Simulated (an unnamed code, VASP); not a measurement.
## One calculation of TiGe, two programs

The input INCAR:

```
PREC = Accurate ; ENCUT = 600
EDIFF = 1E-7 ; ISMEAR = 0
SIGMA = 0.1 ; LREAL = False
LASPH = True ; NELM = 100
ALGO = Normal ; ISIF = 3
LWAVE = False ; LCHARG = False
GGA = PS ; IBRION = 2
NSW = 100 ; EDIFFG = -0.05
```

KPOINTS

```
regular mesh
0
Gamma
  6 6 6
```

POSCAR

```
TiGe
1.0
    0.0000000000      3.2417708902      3.2417708902
    3.2417708902      0.0000000000      3.2417708902
    3.2417708902      3.2417708902      0.0000000000
Ti Ge
1 1
Direct
    0.0000000000      0.0000000000      0.0000000000
    0.2500000000      0.2500000000      0.2500000000
```

Input for the unnamed code:

```yaml
crystal:
  lattice:
    - [0.0, 3.2417708902, 3.2417708902]
    - [3.2417708902, 0.0, 3.2417708902]
    - [3.2417708902, 3.2417708902, 0.0]
  atoms:
    - { symbol: Ti, position: [0.0, 0.0, 0.0] }
    - { symbol: Ge, position: [0.25, 0.25, 0.25] }
basis:
  ecutwfc: 420
kpoints:
  mp_grid: { grid: [6, 6, 6] }
hamiltonian:
  xc: pbesol
scf:
  occupations: { method: gaussian, width: 0.1 }
output:
  forces: true
  stress: true
  eigenvalues: true
relax:
  adjacent_minimum: "off"
  f_tol: 0.05
  max_steps: 80
  cell: { stress_tol: 0.5 }
```

The cell comes from a database or a generator and needn't be the stable form of this composition.

Alike in both runs: task relaxation of cell and atoms; functional PBEsol; k mesh 6 × 6 × 6; occupations gaussian, width 0.1 eV; no spin polarisation.

```csv
,VASP,unnamed code
version,VASP 6.6.1,unnamed code
potentials or method,"VASP PAW PBE potentials, release 64 (Ti_sv, Ge_d)","scalar-relativistic, plane waves, PAW"
plane-wave cutoff (eV),600,420
valence electrons in the cell,26,26
```

VASP gave:

* gap on the k mesh at the Fermi level, each at its own relaxed structure (eV): 0.15
* relaxed volume (Å³/atom): 23.87
* relaxed cell length with the largest relative difference (Å): 4.072
* energy change over the relaxation (meV/atom): -493

Question: Estimate the unnamed code's values.

Answer: gap on the k mesh at the Fermi level, each at its own relaxed structure (eV): 0.15; relaxed volume (Å³/atom): 23.91; relaxed cell length with the largest relative difference (Å): 4.074; energy change over the relaxation (meV/atom): -494.

Caveats: the volume moved by over 15 %; the PAW data sets were made with another functional, which shifts forces and pressure a little (VASP). A k mesh can miss the band edges. As with any semilocal functional, this PBEsol gap is likely too small.
